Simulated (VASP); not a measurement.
# CaZrN2 (P3m1) in VASP: a series of runs, part 2 of 2

VASP 6.6.1. Earlier steps stand in the parts before.

## (3) Single point, PBE

INCAR reads:

```
SYSTEM = CaZrN2
PREC     = Accurate       ! precision mode
ENCUT    = 600            ! plane-wave cutoff, eV
EDIFF    = 1E-6           ! SCF threshold, eV
ISMEAR   = 0              ! smearing method
SIGMA    = 0.01           ! smearing width, eV
LREAL    = .FALSE.        ! projectors in reciprocal space
LASPH    = .TRUE.         ! aspherical terms in the spheres
NELM     = 120            ! most SCF steps
ALGO     = Normal         ! electronic algorithm
ISIF     = 2              ! what is computed and relaxed
LWAVE    = .FALSE.        ! write WAVECAR
LCHARG   = .FALSE.        ! write CHGCAR
GGA      = PE             ! functional
NBANDS   = 24             ! bands
GGA_COMPAT= .FALSE.
```

KPOINTS reads:

```
regular mesh
0
G
  6 6 4
  0 0 0
```

POSCAR reads:

```
CaZrN2
1.0
    3.6999865885      0.0000000000      0.0000000000
   -1.8499932943      3.2042823792      0.0000000000
    0.0000000000      0.0000000000      5.6684599424
Ca Zr N
1 1 2
Direct
    0.3333333333      0.6666666667     -0.0207275265
    0.6666666667      0.3333333333      0.5051522393
    0.3333333333      0.6666666667      0.4205121759
    0.6666666667      0.3333333333      0.8450631112
```

Potentials or basis: VASP PAW PBE potentials, release 64 (Ca_sv, Zr_sv, N).

On the command line:

```
$ cat potpaw_PBE.64/Ca_sv/POTCAR potpaw_PBE.64/Zr_sv/POTCAR potpaw_PBE.64/N/POTCAR > POTCAR
$ mpirun -np 1 vasp_std > vasp.out
```

It took 85 s on 1 thread of Intel Xeon 8259CL, shared host; peak memory 0.23 GiB.

The run converged. Its results:

| Item | Value |
| --- | --- |
| Free energy | -32.3769 eV |
| Pressure | 1.5 GPa |
| Largest force | 0.224 eV/Å |
| Band gap on the k mesh | 2.02 eV (least direct gap 2.06 eV) |

Forces on the atoms (eV/Å):
```
Ca   0.000  0.000  0.043
Zr   0.000  0.000 -0.224
N    0.000  0.000  0.014
N    0.000  0.000  0.167
```

Stress tensor (GPa, compression positive):
```
1.20 0.00 0.00
0.00 1.20 0.00
0.00 0.00 2.13
```

Levels at points of the mesh, in eV from the valence-band top:
```
           k point  band 12  band 13  band 14  band 15  band 16  band 17  band 18  band 19  band 20  band 21
(0.00, 0.00, 0.00)    -2.60    -1.80    -1.18    -0.80    -0.80     2.62     3.89     3.89     5.00     6.82
(0.50, 0.00, 0.00)    -2.05    -1.48    -0.91    -0.53    -0.42     2.76     3.45     4.42     4.45     5.94
(0.00, 0.00, 0.50)    -2.60    -2.60    -1.33    -0.89    -0.89     3.61     4.44     4.44     5.23     6.82
(0.50, 0.00, 0.50)    -2.41    -1.40    -1.36    -0.53    -0.52     3.34     4.23     4.52     5.12     6.05
```

A k mesh can miss the band edges.

## (4) Single point, r2SCAN

POSCAR is that of step 3.

INCAR.step1 reads:

```
  PREC = Accurate
  ENCUT = 660
  ISMEAR = 0
  SIGMA = 0.01
  LREAL = False
  LASPH = True
  NELM = 120
  NBANDS = 24
  GGA = PE
  ALGO = Normal
  EDIFF = 1E-5
  LWAVE = True
  LCHARG = False
  GGA_COMPAT = False
```

INCAR.step2 reads:

```
  PREC = Accurate
  ENCUT = 660
  EDIFF = 1E-6
  ISMEAR = 0
  SIGMA = 0.01
  LREAL = False
  LASPH = True
  NELM = 120
  ALGO = Normal
  ISIF = 2
  LWAVE = False
  LCHARG = False
  METAGGA = R2SCAN
  LMIXTAU = True
  NBANDS = 24
  ISTART = 1
  GGA_COMPAT = False
```

KPOINTS reads:

```
regular mesh
0
Gamma
  6 6 4
```

On the command line:

```
$ cat potpaw_PBE.64/Ca_sv/POTCAR potpaw_PBE.64/Zr_sv/POTCAR potpaw_PBE.64/N/POTCAR > POTCAR
$ cp INCAR.step1 INCAR
$ mpirun -np 1 vasp_std > vasp.out
$ cp INCAR.step2 INCAR
$ mpirun -np 1 vasp_std > vasp.out
```

Wall time 4.4 min (1 thread of Intel Xeon 8259CL, shared host); peak memory 0.26 GiB.

Results (log left out):

```yaml
Free_energy: -54.1695 eV
Pressure: 0.6 GPa
Largest_force: 0.089 eV/Å
Band_gap_on_the_k_mesh: 2.33 eV (least direct gap 2.37 eV)
```

Forces in eV/Å, atoms in the order of the input:
```
Ca   0.000  0.000  0.048
Zr   0.000  0.000 -0.089
N    0.000  0.000  0.021
N    0.000  0.000  0.020
```

Stress tensor (GPa, compression positive):
```
0.58 0.00 0.00
0.00 0.58 0.00
0.00 0.00 0.71
```

Levels at points of the mesh, in eV from the valence-band top:
```
           k point  band 13  band 14  band 15  band 16  band 17  band 18  band 19  band 20
(0.00, 0.00, 0.00)    -1.86    -1.23    -0.81    -0.81     3.02     4.28     4.28     5.40
(0.50, 0.00, 0.00)    -1.55    -0.95    -0.56    -0.42     3.09     3.82     4.82     4.87
(0.00, 0.00, 0.50)    -2.73    -1.36    -0.90    -0.90     4.00     4.84     4.84     5.66
(0.50, 0.00, 0.50)    -1.48    -1.41    -0.55    -0.52     3.70     4.60     4.92     5.54
```

Caveat: the PAW data sets were made with another functional, which shifts forces and pressure a little. A k mesh can miss the band edges.

## (5) Single point, r2SCAN

POSCAR is that of step 4.

INCAR.step1 reads:

```
SYSTEM = CaZrN2
PREC = Accurate ; ENCUT = 660
ISMEAR = 0 ; SIGMA = 0.01
LREAL = .FALSE. ; LASPH = .TRUE.
NELM = 120 ; NBANDS = 24
GGA = PE ; ALGO = Normal
EDIFF = 1E-5 ; LWAVE = .TRUE.
LCHARG = .FALSE. ; GGA_COMPAT = .FALSE.
```

INCAR.step2 reads:

```
SYSTEM = CaZrN2
PREC = Accurate ; ENCUT = 660
EDIFF = 1E-6 ; ISMEAR = 0
SIGMA = 0.01 ; LREAL = .FALSE.
LASPH = .TRUE. ; NELM = 120
ALGO = Normal ; ISIF = 2
LWAVE = .FALSE. ; LCHARG = .FALSE.
METAGGA = R2SCAN ; LMIXTAU = .TRUE.
NBANDS = 24 ; ISTART = 1
GGA_COMPAT = .FALSE.
```

KPOINTS reads:

```
Automatic mesh
0
G
  6 6 4
  0 0 0
```

Potentials or basis: VASP PAW PBE potentials, release 64 (Ca_sv, Zr_sv, N).

On the command line:

```
$ cat potpaw_PBE.64/Ca_sv/POTCAR potpaw_PBE.64/Zr_sv/POTCAR potpaw_PBE.64/N/POTCAR > POTCAR
$ cp INCAR.step1 INCAR
$ mpirun -np 1 vasp_std > vasp.out
$ cp INCAR.step2 INCAR
$ mpirun -np 1 vasp_std > vasp.out
```

OUTCAR:

```text
SYSTEM = CaZrN2
   PREC = Accurate
   ENCUT = 660
   EDIFF = 1E-6
   ISMEAR = 0
   LREAL = .FALSE.
   LASPH = .TRUE.
   NELM = 120
   ISIF = 2
   METAGGA = R2SCAN
   ISTART = 1

 ion  position               nearest neighbor table
   1  0.333  0.667  0.979-   4 2.27   4 2.27   4 2.27   2 3.43   2 3.43   2 3.43
   2  0.667  0.333  0.505-   4 1.93   3 2.19   3 2.19   3 2.19   1 3.43   1 3.43   1 3.43
   3  0.333  0.667  0.421-   2 2.19   2 2.19   2 2.19
   4  0.667  0.333  0.845-   2 1.93   1 2.27   1 2.27   1 2.27
[... 847 lines left out ...]
  Direction    XX          YY          ZZ          XY          YZ          ZX
  --------------------------------------------------------------------------------------
  -------------------------------------------------------------------------------------
  Total        0.2451777      0.2451777      0.2983474     -0.0000000      0.0000000      0.0000000
  in kB        5.8451489      5.8451489      7.1127389     -0.0000000      0.0000000      0.0000000
  external PRESSURE =       6.2676789 kB  Pullay stress =       0.0000000 kB

 VOLUME and BASIS-vectors are now :
 -----------------------------------------------------------------------------
  energy-cutoff  :      660.00
  volume of cell :       67.20
      direct lattice vectors                 reciprocal lattice vectors
     3.699986588  0.000000000  0.000000000     0.270271250  0.156041179  0.000000000
    -1.849993294  3.204282379  0.000000000     0.000000000  0.312082358  0.000000000
     0.000000000  0.000000000  5.668459942     0.000000000  0.000000000  0.176414760

 POSITION                                       TOTAL-FORCE (eV/Angst)
 -----------------------------------------------------------------------------------
     -0.00000      2.13619      5.55097        -0.000000      0.000000      0.048146
      1.84999      1.06809      2.86344        -0.000000      0.000000     -0.089488
     -0.00000      2.13619      2.38366         0.000000      0.000000      0.021290
      1.84999      1.06809      4.79021         0.000000     -0.000000      0.020052
 -----------------------------------------------------------------------------------
    total drift:                               -0.000000      0.000000      0.003063

  FREE ENERGIE OF THE ION-ELECTRON SYSTEM (eV)
  ---------------------------------------------------
  free  energy   TOTEN  =       -54.1695392811 eV

  energy  without entropy=      -54.1695392811  energy(sigma->0) =      -54.16953928
```

Run time: 4.1 min. Hardware: 1 thread of Intel Xeon 8259CL, shared host; peak memory 0.26 GiB.

Results:

```yaml
Free_energy: -54.1695 eV
Pressure: 0.6 GPa
Largest_force: 0.089 eV/Å
Band_gap_on_the_k_mesh: 2.33 eV (least direct gap 2.37 eV)
```

Forces in eV/Å, atoms in the order of the input:
```
Ca   0.000  0.000  0.048
Zr   0.000  0.000 -0.089
N    0.000  0.000  0.021
N    0.000  0.000  0.020
```

Stress tensor (GPa, compression positive):
```
0.58 0.00 0.00
0.00 0.58 0.00
0.00 0.00 0.71
```

Caveat: the PAW data sets were made with another functional, which shifts forces and pressure a little.
